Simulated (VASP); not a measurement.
Something may be wrong with this VASP 6.6.1 calculation of CuAgS2.

The input INCAR:

```
SYSTEM = CuAgS2
  PREC = Accurate
  ENCUT = 520
  EDIFF = 1E-6
  ISMEAR = -1
  SIGMA = 2.0
  LREAL = .FALSE.
  LASPH = .TRUE.
  NELM = 63
  ALGO = Normal
  ISIF = 2
  LWAVE = .FALSE.
  LCHARG = .FALSE.
  LNONCOLLINEAR = .TRUE.
  MAGMOM = 0 0 0 0 0 0 0 0 0 0 0 0
  LORBIT = 11
  LSORBIT = .TRUE.
  GGA_COMPAT = .FALSE.
  LMAXMIX = 4
  METAGGA = RTPSS
  LMIXTAU = .TRUE.
  IVDW = 11
  VDW_S6 = 1.0
  VDW_S8 = 1.3666
  VDW_SR = 1.3491
  VDW_SR8 = 1.0
  LOPTICS = .TRUE.
  NBANDS = 104
  NEDOS = 1000
  CSHIFT = 0.1
```

File KPOINTS:

```
regular mesh
0
G
  6 6 3
  0 0 0
```

POSCAR

```
CuAgS2
4.0243
    0.999991352533      0.000000000000      0.000000000000
   -0.499995676267      0.866017916159      0.000000000000
    0.000000000000      0.000000000000      1.644766794225
Cu Ag S
1 1 2
Direct
    0.3210620000      0.6628840000      0.4975010000
    0.6581720000      0.3556070000      0.9956790000
    0.3418610000      0.6826860000      0.1192410000
    0.6459930000      0.3135460000      0.6403640000
```

Potentials or basis: VASP PAW PBE potentials, release 64 (Cu_pv, Ag, S).

Launch:

```console
$ cat potpaw_PBE.64/Cu_pv/POTCAR potpaw_PBE.64/Ag/POTCAR potpaw_PBE.64/S/POTCAR > POTCAR
$ mpirun -np 1 vasp_ncl > vasp.out
```

OUTCAR:

```text
SYSTEM = CuAgS2
   PREC = Accurate
   ENCUT = 520
   EDIFF = 1E-6
   ISMEAR = -1
   LREAL = .FALSE.
   LASPH = .TRUE.
   NELM = 63
   ISIF = 2
   LNONCOLLINEAR = .TRUE.
   LORBIT = 11
   LSORBIT = .TRUE.
   METAGGA = RTPSS
   IVDW = 11
 IVDW          = 11

 ion  position               nearest neighbor table
   1  0.321  0.663  0.498-   4 2.46   3 2.51   4 2.53   4 2.54
   2  0.658  0.356  0.996-   4 2.36   3 2.39   3 2.49   3 2.52
   3  0.342  0.683  0.119-   2 2.39   2 2.49   1 2.51   2 2.52
   4  0.646  0.314  0.640-   2 2.36   1 2.46   1 2.53   1 2.54

  LATTYP: Found a hexagonal cell.
 ALAT       =     4.0242652000
 C/A-ratio  =     1.6447810174

  Lattice vectors:

[... 193 lines left out ...]

  energy without entropy =      415.07372941  energy(sigma->0) =      398.54350516

------------------------ aborting loop because hard stop was set ---------------------------------------

 total charge

# of ion       s       p       d       tot
------------------------------------------
    1        0.728   6.464   4.989  12.182
    2        1.247   1.442   7.333  10.021
    3        1.055   1.224   0.000   2.280
    4        1.062   1.212   0.000   2.274
--------------------------------------------------
tot          4.092  10.343  12.322  26.757

 magnetization (x)

# of ion       s       p       d       tot
------------------------------------------
    1        0.001  -0.003  -0.004  -0.006
    2        0.013  -0.008   0.016   0.020
    3        0.006   0.008   0.000   0.014
    4       -0.000  -0.001   0.000  -0.001
--------------------------------------------------
tot          0.020  -0.004   0.012   0.027

 magnetization (y)

# of ion       s       p       d       tot
------------------------------------------
    1        0.013   0.003  -0.006   0.010
    2       -0.002   0.001   0.002   0.001
    3       -0.001  -0.000   0.000  -0.001
    4       -0.004   0.000   0.000  -0.004
--------------------------------------------------
tot          0.006   0.004  -0.004   0.006

 magnetization (z)

# of ion       s       p       d       tot
------------------------------------------
    1        0.003  -0.005  -0.005  -0.008
    2       -0.005   0.010   0.001   0.006
    3       -0.000  -0.000   0.000  -0.001
    4       -0.002  -0.000   0.000  -0.002
--------------------------------------------------
tot         -0.005   0.004  -0.005  -0.005
```

On the terminal:

```text
POSCAR found type information on POSCAR CuAgS
 POSCAR found :  3 types and       4 ions
[... 34 lines left out ...]

 soft stop encountered!  aborting job ...
```

Q: Diagnose the run.

A: The run was cut off at its time limit. The input holds a flaw that was put in on purpose: smearing far too wide (ISMEAR = -1; SIGMA = 2).

Run time: the VASP run behind this (4 atoms in its input, one SCF iteration) was stopped at its time limit after 6 min of wall time on one MPI rank of AMD EPYC 9R45 (Zen 5). The host was shared with other jobs.
